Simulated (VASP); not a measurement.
# YGe2 with and without spin-orbit coupling, part 3 of 4

What does spin-orbit coupling change in YGe2, and what does it cost? All runs use LDA. Left out of this account: 1 further run (self-consistent run: a reference on another mesh). The start is a computed cell from the Materials Project.

VASP 6.6.1, plane waves and PAW; the level of theory is named at each step.

So far. Step 3 (Bands along the symmetry lines (LDA + SOC)): There is no gap at this level. Without the coupling there was no gap either. The run took 5.4 times the core time, with 96 spinor bands against 58. Step 4 (Density of states (LDA)): Of the states within 0.3 eV of the Fermi level, the largest shares in the PAW spheres are Y d 27 %, Ge p 19 % and Ge s 7 %. The rest lies in smaller channels or between the spheres.

## (5) Total and projected DOS (LDA + SOC)

This step: LDA, spin-orbit coupling; plane waves and PAW (Y_sv, Ge_d) (VASP 6.6.1).

Here the states are counted by energy and projected on the atoms.

Input file INCAR:

```
SYSTEM = YGe2
PREC = Accurate
ENCUT = 410
EDIFF = 1E-06
NELM = 100
ISMEAR = -5
SIGMA = 0.05
LREAL = .FALSE.
ALGO = Normal
GGA = CA
LNONCOLLINEAR = .TRUE.
MAGMOM = 0 0 0 0 0 0 0 0 0 0 0 0 0 0 0 0 0 0
NBANDS = 96
GGA_COMPAT = .FALSE.
LASPH = .TRUE.
LSORBIT = .TRUE.
LMAXMIX = 4
LORBIT = 11
LWAVE = .FALSE.
LCHARG = .FALSE.
KPAR = 4
NEDOS = 2001
```

Input file POSCAR:

```
YGe2
1.0
    0.0000000000     -3.9950320000      0.0000000000
   -3.9950320000      0.0000000000      0.0000000000
    1.9975160000     -1.9975160000     -8.3261140000
Y Ge
2 4
Direct
    0.5000000000      0.5000000000      0.0000000000
    0.2500000000      0.2500000000      0.5000000000
    0.8279860000      0.6720140000      0.3440280000
    0.0779860000      0.9220140000      0.8440280000
    0.6720140000      0.8279860000      0.6559720000
    0.9220140000      0.0779860000      0.1559720000
```

Input file KPOINTS:

```
Automatic mesh
0
Gamma
7 7 7
0 0 0
```

Potentials, in the order of the species: Y_sv and Ge_d (LDA family, release 64).

On the command line:

```sh
> mpirun -np 4 vasp_ncl
```

Output:

```text
[... set-up lines as in an earlier step ...]
 entering main loop
       N       E                     dE             d eps       ncg     rms          rms(c)
DAV:   1     0.104072898472E+04    0.10407E+04   -0.28445E+04  9752   0.337E+03
DAV:   2     0.181107429411E+03   -0.85962E+03   -0.81969E+03  7680   0.105E+03
DAV:   3    -0.142206887230E+02   -0.19533E+03   -0.18807E+03  7960   0.263E+02
DAV:   4    -0.384074513704E+02   -0.24187E+02   -0.23499E+02  9992   0.945E+01
DAV:   5    -0.401602473119E+02   -0.17528E+01   -0.17345E+01 11080   0.201E+01    0.322E+01
DAV:   6    -0.385452260087E+02    0.16150E+01   -0.35552E+00 12576   0.675E+00    0.221E+01
DAV:   7    -0.383914555765E+02    0.15377E+00   -0.26186E+00 10768   0.708E+00    0.749E+00
DAV:   8    -0.383519109464E+02    0.39545E-01   -0.30271E-01 11584   0.421E+00    0.237E+00
DAV:   9    -0.383305535784E+02    0.21357E-01   -0.24432E-01 10488   0.295E+00    0.695E-01
DAV:  10    -0.383283567930E+02    0.21968E-02   -0.40884E-02 10184   0.165E+00    0.178E-01
DAV:  11    -0.383285809602E+02   -0.22417E-03   -0.28587E-03  9816   0.431E-01    0.769E-02
DAV:  12    -0.383285800401E+02    0.92005E-06   -0.27525E-04 10936   0.101E-01    0.206E-02
DAV:  13    -0.383285646720E+02    0.15368E-04   -0.20214E-05 10072   0.200E-02    0.119E-02
DAV:  14    -0.383285645785E+02    0.93567E-07   -0.30876E-06  7560   0.127E-02
   1 F= -.38328565E+02 E0= -.38328565E+02  d E =0.000000E+00  mag=    -0.0000    -0.0000    -0.0000
 [... a notice as in an earlier step ...]
```

Run time: 2.5 min. Hardware: 4 MPI ranks of Intel Xeon 6975P-C (Granite Rapids), shared host; peak memory 2.6 GiB; 10 min of CPU time.

OUTCAR, selected parts (step 5):

```text
   NELECT =      78.0000    total number of electrons

 E-fermi :   5.2652

 k-point     1 :       0.0000    0.0000    0.0000
  band No.  band energies     occupation
    ...
     74       3.9971      1.00000
     75       4.6084      1.00485
     76       4.6084      1.00485
     77       4.8495      1.04510
     78       4.8495      1.04510
     79       5.7085      0.00000
     80       5.7085      0.00000
     81       6.9353      0.00000
     82       6.9353      0.00000
     83       7.0324      0.00000
    ...

  Total       -4.8108819     -4.8108819     -4.7233735      0.0000000      0.0000000      0.0000000
  in kB      -58.0032601    -58.0032601    -56.9481987      0.0000000      0.0000000      0.0000000
  external PRESSURE =     -57.6515730 kB  Pullay stress =       0.0000000 kB

 POSITION                                       TOTAL-FORCE (eV/Angst)
 -----------------------------------------------------------------------------------
     -1.99752     -1.99752      0.00000        -0.000000     -0.000000      0.000000
      0.00000     -1.99752     -4.16306         0.000000      0.000000      0.000000
     -1.99752     -3.99503     -2.86442        -0.000000      0.000000     -0.069616
     -1.99752     -1.99752     -7.02747        -0.000000      0.000000     -0.069616
     -1.99752     -3.99503     -5.46170         0.000000     -0.000000      0.069616
     -0.00000     -3.99503     -1.29864         0.000000     -0.000000      0.069616
 -----------------------------------------------------------------------------------
    total drift:                               -0.000000     -0.000000     -0.000000

  FREE ENERGIE OF THE ION-ELECTRON SYSTEM (eV)
  ---------------------------------------------------
  free  energy   TOTEN  =       -38.3285645785 eV

  energy  without entropy=      -38.3285645785  energy(sigma->0) =      -38.32856458

 Spin-Orbit-Coupling matrix elements
 Ion:    1  E_soc:     -0.1037045
 Ion:    2  E_soc:     -0.1037045
 Ion:    3  E_soc:     -0.0202881
 Ion:    4  E_soc:     -0.0202881
 Ion:    5  E_soc:     -0.0202881
 Ion:    6  E_soc:     -0.0202881

 magnetization (x)
# of ion       s       p       d       f       tot
--------------------------------------------------
    1        0.000   0.000  -0.000   0.000  -0.000
    2        0.000   0.000   0.000   0.000   0.000
    3       -0.000   0.000   0.000   0.000   0.000
    4        0.000   0.000   0.000   0.000   0.000
    5        0.000   0.000   0.000   0.000   0.000
    6        0.000  -0.000   0.000   0.000  -0.000
--------------------------------------------------
tot          0.000   0.000  -0.000   0.000  -0.000

 magnetization (y)
# of ion       s       p       d       f       tot
--------------------------------------------------
    1        0.000   0.000   0.000   0.000   0.000
    2       -0.000  -0.000   0.000   0.000  -0.000
    3        0.000   0.000   0.000   0.000   0.000
    4        0.000   0.000   0.000   0.000   0.000
    5        0.000   0.000   0.000   0.000   0.000
    6        0.000   0.000   0.000   0.000   0.000
--------------------------------------------------
tot          0.000   0.000   0.000   0.000   0.000

 magnetization (z)
# of ion       s       p       d       f       tot
--------------------------------------------------
    1        0.000   0.000   0.000   0.000   0.000
    2        0.000   0.000   0.000   0.000   0.000
    3       -0.000  -0.000   0.000   0.000  -0.000
    4        0.000  -0.000   0.000   0.000  -0.000
    5        0.000  -0.000   0.000   0.000  -0.000
    6       -0.000  -0.000   0.000   0.000  -0.000
--------------------------------------------------
tot          0.000  -0.000   0.000   0.000  -0.000

[... 9 parts as in an earlier step ...]

[... 8 further parts left out ...]
```

Numbers from this step:

```
SCF cycles             : 14
bands                  : 96
free energy (TOTEN)    : -38.33 eV
Fermi energy           : 5.265 eV
pressure               : -5.765 GPa
DOS at the Fermi level : 2.282 states/eV/cell
```

On-site spin-orbit energy by atom:

```tsv
atom	on-site spin-orbit energy (eV)
Y1	-0.104
Y2	-0.104
Ge3	-0.020
Ge4	-0.020
Ge5	-0.020
Ge6	-0.020
```

The density of states has structure finer than the step of the table below, so its rows give means over 0.5 eV, whole bins alone (the curve runs from -12.0 to 1.46 eV). Peaks (eV: height): total -4.20: 6.27, -2.11: 5.21, -1.25: 4.49, 1.00: 3.65; Ge p -4.20: 2.40, -3.43: 1.17, -2.11: 1.55, -1.25: 1.23; Y d -4.20: 0.314, -1.10: 0.824, -0.17: 0.816, 1.00: 1.12; Ge s -10.64: 1.83, -9.40: 1.40, -8.55: 1.29, -6.30: 1.24; Y p -4.20: 0.27, -3.12: 0.165, -2.19: 0.354, -1.25: 0.195.

States under -12.0 eV and over 1.5 eV are left out. Density of states against energy, zero at the Fermi level; means over each step; values in states/eV/cell:

```tsv
energy (eV)	total	Ge p	Y d	Ge s	Y p	Y s
-11.5	0.501	0.00415	6.1e-4	0.280	0.00565	0.0125
-11.0	1.38	0.0212	0.00541	0.784	0.0307	0.0208
-10.5	2.21	0.0514	0.0197	1.27	0.0598	0.0159
-10.0	1.74	0.0689	0.0263	0.977	0.0397	0.00866
-9.5	1.94	0.102	0.0408	1.07	0.0377	0.00722
-9.0	0.316	0.0198	0.00775	0.171	0.00576	0.00141
-8.5	1.98	0.166	0.0422	1.02	0.0416	0.0141
-8.0	1.32	0.128	0.0325	0.675	0.0202	0.00668
-7.5	0.622	0.0682	0.0158	0.306	0.0110	0.00399
-7.0	0.551	0.0729	0.0110	0.272	0.00591	0.00153
-6.5	1.81	0.283	0.0475	0.793	0.0323	0.0141
-6.0	0.988	0.157	0.0285	0.418	0.0150	0.0112
-5.5	0.365	0.0542	0.0123	0.161	0.00472	0.00353
-5.0	0.203	0.0316	0.00717	0.0830	0.00280	0.00339
-4.5	1.51	0.474	0.0565	0.0738	0.0444	0.0895
-4.0	3.17	1.18	0.159	0.0775	0.131	0.101
-3.5	2.91	0.990	0.170	0.0931	0.125	0.0958
-3.0	2.61	0.890	0.192	0.0758	0.123	0.0647
-2.5	2.78	0.879	0.271	0.0856	0.169	0.0497
-2.0	4.32	1.22	0.565	0.178	0.279	0.0504
-1.5	3.66	0.989	0.637	0.163	0.178	0.0265
-1.0	3.26	0.808	0.686	0.174	0.114	0.0234
-0.5	2.47	0.506	0.620	0.165	0.0749	0.0176
0.0	2.27	0.427	0.623	0.169	0.0556	0.0228
0.5	2.26	0.417	0.657	0.131	0.0530	0.0340
1.0	3.31	0.555	1.04	0.165	0.114	0.0572
```

Force by atom:

```tsv
atom	x (eV/Å)	y (eV/Å)	z (eV/Å)	size
Y1	0.0000	0.0000	0.0000	0.0000
Y2	0.0000	0.0000	0.0000	0.0000
Ge3	0.0000	0.0000	-0.0696	0.0696
Ge4	0.0000	0.0000	-0.0696	0.0696
Ge5	0.0000	0.0000	0.0696	0.0696
Ge6	0.0000	0.0000	0.0696	0.0696
```

The DOS at the Fermi level goes from 2.28 to 2.28 states/eV/cell, a number that is sensitive to the mesh. The run took 4.8 times the core time, with 96 spinor bands against 58. Of the states within 0.3 eV of the Fermi level, the largest shares in the PAW spheres are Y d 27 %, Ge p 19 % and Ge s 7 %. The rest lies in smaller channels or between the spheres.

## (6) Full relaxation (LDA)

This step: LDA; plane waves and PAW (Y_sv, Ge_d) (VASP 6.6.1).

Last, the cell itself: ISIF = 3 frees volume, shape and positions, first without the coupling.

Input file INCAR:

```
SYSTEM = YGe2
PREC = Accurate
ENCUT = 410
EDIFF = 1E-06
NELM = 100
ISMEAR = -1
SIGMA = 0.05
LREAL = .FALSE.
ALGO = Normal
GGA = CA
NBANDS = 48
LASPH = .TRUE.
LORBIT = 11
LWAVE = .FALSE.
LCHARG = .FALSE.
KPAR = 4
IBRION = 2
NSW = 60
ISIF = 3
EDIFFG = -0.01
```

POSCAR is that of step 5.

KPOINTS is that of step 5.

On the command line:

```sh
> mpirun -np 4 vasp_std
```

Output:

```text
[... set-up lines as in an earlier step ...]
 entering main loop
       N       E                     dE             d eps       ncg     rms          rms(c)
DAV:   1     0.779197805238E+03    0.77920E+03   -0.32368E+04  4760   0.335E+03
DAV:   2     0.108903779944E+03   -0.67029E+03   -0.64351E+03  3840   0.908E+02
DAV:   3    -0.273869352995E+02   -0.13629E+03   -0.13315E+03  4360   0.223E+02
DAV:   4    -0.396257081200E+02   -0.12239E+02   -0.12125E+02  5832   0.679E+01
DAV:   5    -0.400571315851E+02   -0.43142E+00   -0.43058E+00  5288   0.121E+01    0.311E+01
DAV:   6    -0.384143091446E+02    0.16428E+01   -0.32044E+00  6080   0.590E+00    0.217E+01
DAV:   7    -0.383097747874E+02    0.10453E+00   -0.31395E+00  5600   0.754E+00    0.423E+00
DAV:   8    -0.382023265478E+02    0.10745E+00   -0.12634E+00  5200   0.585E+00    0.106E+00
DAV:   9    -0.381918150808E+02    0.10511E-01   -0.10490E-01  5456   0.234E+00    0.363E-01
DAV:  10    -0.381921012950E+02   -0.28621E-03   -0.66830E-03  4976   0.414E-01    0.406E-01
DAV:  11    -0.381920355631E+02    0.65732E-04   -0.10882E-03  5792   0.223E-01    0.169E-01
DAV:  12    -0.381920302265E+02    0.53366E-05   -0.18133E-04  5440   0.813E-02    0.261E-02
DAV:  13    -0.381920285384E+02    0.16880E-05   -0.11372E-05  4648   0.222E-02    0.871E-03
DAV:  14    -0.381920284882E+02    0.50219E-07   -0.16443E-06  3312   0.613E-03
   1 F= -.38192028E+02 E0= -.38181951E+02  d E =-.381920E+02
 curvature:   0.00 expect dE= 0.000E+00 dE for cont linesearch  0.000E+00
 trial: gam= 0.00000 g(F)=  0.157E-02 g(S)=  0.541E+00 ort = 0.000E+00 (trialstep = 0.100E+01)
 search vector abs. value=  0.543E+00
 bond charge predicted
       N       E                     dE             d eps       ncg     rms          rms(c)
DAV:   1    -0.489540093800E+02   -0.10762E+02   -0.15056E+02  5336   0.115E+02    0.219E+01
DAV:   2    -0.408603304419E+02    0.80937E+01   -0.17290E+01  5232   0.552E+01    0.993E+00
DAV:   3    -0.384563207226E+02    0.24040E+01   -0.52734E+00  6128   0.193E+01    0.450E+00
DAV:   4    -0.383923941561E+02    0.63927E-01   -0.60821E-01  5400   0.374E+00    0.477E+00
DAV:   5    -0.383542306775E+02    0.38163E-01   -0.11783E-01  5904   0.179E+00    0.122E+00
DAV:   6    -0.383470541502E+02    0.71765E-02   -0.35625E-02  5384   0.165E+00    0.167E+00
DAV:   7    -0.383459670381E+02    0.10871E-02   -0.91908E-03  6256   0.449E-01    0.356E-01
DAV:   8    -0.383457945386E+02    0.17250E-03   -0.11942E-03  4744   0.217E-01    0.413E-01
DAV:   9    -0.383457621988E+02    0.32340E-04   -0.41204E-04  5904   0.902E-02    0.760E-02
DAV:  10    -0.383457624717E+02   -0.27289E-06   -0.17779E-05  5016   0.238E-02    0.242E-02
DAV:  11    -0.383457623465E+02    0.12519E-06   -0.53969E-06  4024   0.114E-02
   2 F= -.38345762E+02 E0= -.38337613E+02  d E =-.153734E+00
[... from here on, the cycles between the ionic steps are left out ...]
   3 F= -.38389604E+02 E0= -.38380800E+02  d E =-.197575E+00
   4 F= -.38389459E+02 E0= -.38380613E+02  d E =-.197431E+00
   5 F= -.38389847E+02 E0= -.38380889E+02  d E =-.387752E-03
   6 F= -.38389901E+02 E0= -.38380892E+02  d E =-.441530E-03
   7 F= -.38389890E+02 E0= -.38380970E+02  d E =0.112800E-04
   8 F= -.38389998E+02 E0= -.38381040E+02  d E =-.973080E-04
   9 F= -.38389990E+02 E0= -.38381039E+02  d E =-.894252E-04
 curvature:  -0.09 expect dE=-0.417E-04 dE for cont linesearch -0.410E-04
 ZBRENT: interpolating
 opt :   0.6120  next Energy=   -38.390001 (dE=-0.100E-03)
 bond charge predicted
       N       E                     dE             d eps       ncg     rms          rms(c)
DAV:   1    -0.383900225068E+02   -0.31684E-04   -0.41136E-04  5248   0.223E-01    0.349E-02
DAV:   2    -0.383900032907E+02    0.19216E-04   -0.50873E-05  5288   0.748E-02    0.169E-02
DAV:   3    -0.383899964635E+02    0.68273E-05   -0.16260E-05  5960   0.330E-02    0.783E-03
DAV:   4    -0.383899962737E+02    0.18976E-06   -0.17408E-06  3728   0.652E-03
  10 F= -.38389996E+02 E0= -.38381039E+02  d E =-.952622E-04
 curvature:  -0.01 expect dE=-0.439E-06 dE for cont linesearch -0.384E-06
 trial: gam=-0.22475 g(F)=  0.119E-05 g(S)=  0.702E-04 ort = 0.179E-03 (trialstep = 0.946E+00)
 search vector abs. value=  0.169E-04
 reached required accuracy - stopping structural energy minimisation
```

It took 3.2 min on 4 MPI ranks; peak memory 1.1 GiB; 13 min of CPU time.

Parts of OUTCAR (step 6):

```text
   k-points           NKPTS =     40   k-points in BZ     NKDIM =     40   number of bands    NBANDS=     48

   NELECT =      78.0000    total number of electrons

 E-fermi :   6.0496

 k-point     1 :       0.0000    0.0000    0.0000
  band No.  band energies     occupation
    ...
     35       3.7690      2.00000
     36       4.5671      2.00000
     37       4.5671      2.00000
     38       5.1285      2.00000
     39       5.3747      2.00000
     40       6.6180      0.00002
     41       7.7947      0.00000
     42       7.8663      0.00000
     43       7.8663      0.00000
     44       8.0339      0.00000
    ...

  Total       -0.0565081     -0.0565081     -0.0484769      0.0000000      0.0000000      0.0000000
  in kB       -0.7387394     -0.7387394     -0.6337461      0.0000000      0.0000000      0.0000000
  external PRESSURE =      -0.7037416 kB  Pullay stress =       0.0000000 kB

 POSITION                                       TOTAL-FORCE (eV/Angst)
 -----------------------------------------------------------------------------------
     -1.94130     -1.94130      0.00000        -0.000000     -0.000000      0.000000
      0.00000     -1.94130     -4.06496         0.000000      0.000000      0.000000
     -1.94130     -3.88259     -2.79684        -0.000000      0.000000      0.002487
     -1.94130     -1.94130     -6.86180        -0.000000      0.000000      0.002487
     -1.94130     -3.88259     -5.33309         0.000000     -0.000000     -0.002487
     -0.00000     -3.88259     -1.26813         0.000000     -0.000000     -0.002487
 -----------------------------------------------------------------------------------
    total drift:                               -0.000000     -0.000000     -0.000000

  FREE ENERGIE OF THE ION-ELECTRON SYSTEM (eV)
  ---------------------------------------------------
  free  energy   TOTEN  =       -38.3899962737 eV

  energy  without entropy=      -38.3720818995  energy(sigma->0) =      -38.38103909

 reached required accuracy - stopping structural energy minimisation

[... 7 parts as in an earlier step ...]

[... 9 further parts left out ...]
```

CONTCAR:

```
YGe2
   1.00000000000000
     0.0000000000000000   -3.8825911607065846    0.0000000000000000
    -3.8825911607065846    0.0000000000000000    0.0000000000000000
     1.9412955803532923   -1.9412955803532923   -8.1299274827081156
  Y               Ge
     2     4
Direct
     0.5000000000000000    0.5000000000000000    0.0000000000000000
     0.2500000000000000    0.2500000000000000    0.5000000000000000
     0.8279913073911362    0.6720086926088638    0.3440173852177346
     0.0779913073911363    0.9220086926088638    0.8440173852177344
     0.6720086926088638    0.8279913073911362    0.6559826147822656
     0.9220086926088638    0.0779913073911363    0.1559826147822654
```

The run keeps the 16 symmetry operations of its start, so it cannot find a distortion of lower symmetry.

Step by step:

```tsv
step	energy less that of the first step (eV)	largest force (eV/Å)	pressure (GPa)	volume (Å³)
1	0.0000	0.0901	-5.70	132.89
2	-0.1537	0.1284	3.30	118.29
3	-0.1976	0.0483	0.16	122.64
4	-0.1974	0.0440	-0.29	122.89
5	-0.1978	0.0116	-0.17	122.84
6	-0.1979	0.0048	-0.19	122.81
7	-0.1979	0.0086	0.39	122.38
8	-0.1980	0.0023	-0.09	122.57
9	-0.1980	0.0043	0.18	122.53
10	-0.1980	0.0025	-0.07	122.55
```

```tsv
conventional cell, symmetrised	before	after	change
a (Å)	3.995	3.883	-2.8 %
b (Å)	3.995	3.883	-2.8 %
c (Å)	16.652	16.260	-2.4 %
volume (Å³/atom)	22.15	20.43	-7.8 %
```

The relaxed structure:

```xyz
6
Lattice="0.0000 -3.8826 0.0000 -3.8826 0.0000 0.0000 1.9413 -1.9413 -8.1299" Properties=species:S:1:pos:R:3 pbc="T T T"
Y    -1.9413   -1.9413    0.0000
Y     0.0000   -1.9413   -4.0650
Ge   -1.9413   -3.8826   -2.7968
Ge   -1.9413   -1.9413   -6.8618
Ge   -1.9413   -3.8826   -5.3331
Ge    0.0000   -3.8826   -1.2681
```

This step gave:

* bands: 48
* free energy (TOTEN): -38.39 eV
* energy at zero smearing: -38.38 eV
* Fermi energy: 6.050 eV
* pressure: -0.07037 GPa
* SCF cycles over all ionic steps: 72

It ends with a largest force of 0.002 eV/Å and a pressure of -0.07 GPa.

(Continued in part 4 of 4.)

[Lines on the potential files, build, host, timing and source positions are cut from VASP's logs without a mark.]

[Logs are printed without paths, hosts, clocks, repeated set-up lines and the standing remarks that a program may print on its own settings, such as how far it seeks lower states.]

[Hosts, paths, dates, database ids (printed as entryN), source tags and the programs' standing remarks are cut or masked in the printed files.]

[A measured line is paired with the nearest computed mode of its activity, which favours agreement.]

[In band tables of VASP the shares of atoms and orbitals are scaled to a sum of 1 inside the atoms' spheres.]
